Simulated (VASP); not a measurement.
Computed with PBE GGA, VASP's PBE PAW potentials (set 64) (plane waves; VASP).

VASP ran on this input.

**KPOINTS**
```
Automatic mesh
0
Gamma
7 7 7
0 0 0
```

### INCAR
```
# general
SYSTEM  = MnC
PREC    = Accurate
ENCUT   = 520   # plane-wave cut-off (eV)
LREAL   = .False.
LASPH   = .True.   # aspherical one-centre terms

# electronic loop
EDIFF   = 1E-6
NELM    = 100   # most electronic steps
ALGO    = Normal
LMAXMIX = 4   # l cut-off of mixed one-centre charges

# smearing
ISMEAR  = 0   # Gaussian
SIGMA   = 0.05   # width (eV)

# functional
GGA     = PE

# spin
ISPIN   = 2   # spin-polarised
MAGMOM  = 2*0.0 2*4.0

# ions
ISIF    = 2   # forces and stress, cell fixed

# output
LWAVE   = .False.
LCHARG  = .False.
LORBIT  = 10
```

File POSCAR:
```
MnC
1
    1.4663280000    -3.8748250000     0.0000000000
    1.4663280000     3.8748250000     0.0000000000
    0.0000000000     0.0000000000     2.8897240000
C Mn
2 2
Direct
  0.5640000000   0.4360000000   0.2500000000
  0.4360000000   0.5640000000   0.7500000000
  0.8547500000   0.1452500000   0.2500000000
  0.1452500000   0.8547500000   0.7500000000
```

POTCAR, in this order: C Mn_pv (PBE.64 set). Program: vasp_std.

### Question
What will the output report for the number of irreducible k-points (NKPTS), number of bands (NBANDS), largest plane-wave count, number of space-group operations, FFT grid (NGX, NGY, NGZ)?

### Answer

```yaml
number of irreducible k-points (NKPTS): 64
number of bands (NBANDS): 25
largest_plane_wave_count: 906
number_of_space_group_operations: 8
FFT grid (NGX, NGY, NGZ): 32 × 32 × 24
```

The structure was generated: MnC was put into the CrB type (Cmcm), which need not be its known phase. The cell was not relaxed at this level.
